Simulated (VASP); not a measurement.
Elastic constants (GPa) of a crystal from PBEsol GGA, VASP's PBE PAW potentials (set 64) in VASP:

|  | xx | yy | zz | yz | xz | xy |
|---|---|---|---|---|---|---|
| xx | 344.6 | 81.7 | 152.7 | 0.0 | 0.0 | 0.0 |
| yy | 81.7 | 344.6 | 152.7 | 0.0 | 0.0 | 0.0 |
| zz | 152.7 | 152.7 | 293.5 | 0.0 | 0.0 | 0.0 |
| yz | 0.0 | 0.0 | 0.0 | 115.7 | 0.0 | 0.0 |
| xz | 0.0 | 0.0 | 0.0 | 0.0 | 115.7 | 0.0 |
| xy | 0.0 | 0.0 | 0.0 | 0.0 | 0.0 | 47.0 |

Finite-difference elastic constants of metals are sensitive to mesh and smearing; shear constants can be off by tens of GPa.

### Question
Work out the Voigt, Reuss and Hill moduli, Young's modulus and Poisson's ratio.

### Answer
All eigenvalues are positive (smallest 47.0 GPa), so the crystal is stable. K_V = (C11+C22+C33+2(C12+C13+C23))/9 = (982.7 + 2×387.1)/9 = 195.2 GPa; G_V = (982.7 − 387.1 + 3×278.4)/15 = 95.4 GPa. From the compliances, K_R = 195.0 GPa and G_R = 81.8 GPa. Hill: K = 195.1 GPa, G = 88.6 GPa, E = 9KG/(3K+G) = 230.9 GPa, ν = (3K−2G)/(2(3K+G)) = 0.303. K/G = 2.20, above Pugh's 1.75; universal anisotropy A^U = 0.83.

### Question
With a density of 10.24 g/cm³, what are the mean sound speeds?

### Answer
v_l = √((K+4G/3)/ρ) = 5.53 km/s and v_t = √(G/ρ) = 2.94 km/s. The crystal is FePd (L1_0), tetragonal.

The compound is FePd in the L1_0 structure. It was relaxed first.
